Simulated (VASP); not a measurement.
VASP runs on Mg2Pt (space group I4/mcm) share one base input (LDA (Ceperley-Alder, Perdew-Zunger), plane waves, VASP's LDA PAW potentials (set 64)) and change the settings named in each case.

**INCAR**
```
ALGO=Normal
EDIFF=1E-6
ENCUT=300
ISIF=2
ISMEAR=-1
LASPH=.True.
LCHARG=.False.
LMAXMIX=6
LREAL=.False.
LWAVE=.False.
NELM=100
PREC=Accurate
SIGMA=0.1
SYSTEM=Mg2Pt
```

File POSCAR:
```
Mg2Pt
5.2724240
 -0.5977667957   0.5977667957   0.5341812419
  0.5977667957  -0.5977667957   0.5341812419
  0.5977667957   0.5977667957  -0.5341812419
Mg Pt
4 2
Cart
  0.3812915283   0.2164752674   0.5341812419
  0.2164752674   0.3812915283   0.0000000000
 -0.2164752674   0.3812915283   0.5341812419
  0.8142420631   0.2164752674  -0.0000000000
  0.0000000000   0.0000000000   0.2670906209
 -0.0000000000   0.0000000000   0.8012718628
```

File KPOINTS:
```
Automatic mesh
0
Gamma
5 5 5
0 0 0
```

POTCAR, in this order: Mg Pt (LDA.64 set). Program: vasp_std.

| change | E(σ→0) (eV/atom) | pressure (GPa) | −TS (eV) |
|---|---|---|---|
| base run | -4.4550 | -3.83 | -0.0488 |
| GGA = PS, POTCAR Mg Pt (PBE.64 set) | -4.1549 | -0.63 | -0.0482 |
| GGA_COMPAT = .FALSE., LNONCOLLINEAR = .TRUE., LSORBIT = .TRUE., MAGMOM = 0.0 0.0 0.0 0.0 0.0 0.0 0.0 0.0 0.0 0.0 0.0 0.0 0.0 0.0 0.0 0.0 0.0 0.0, program vasp_ncl | -4.5629 | -4.04 | -0.0483 |
| KPOINTS 2×2×2 Γ-centred mesh | -4.2587 | -3.23 | -0.1268 |
 Energies of different potentials or functionals have different zeros.  Unless said otherwise, spin-orbit coupling is left out, though it shifts the bands of the heavy elements here. At 300 eV the pressure can carry a Pulay error.

Left out are runs that ran out of time, are held back, or changed the cell or the kind of run, fixed moments of cells without a moment, rows past the twelfth, gaps on odd meshes, pressures of charged cells and columns that move by less than the noise.

The structure comes from a computed database's Mg2Pt entry (I4/mcm); how it stands against other phases isn't given here. The cell was not relaxed at this level.
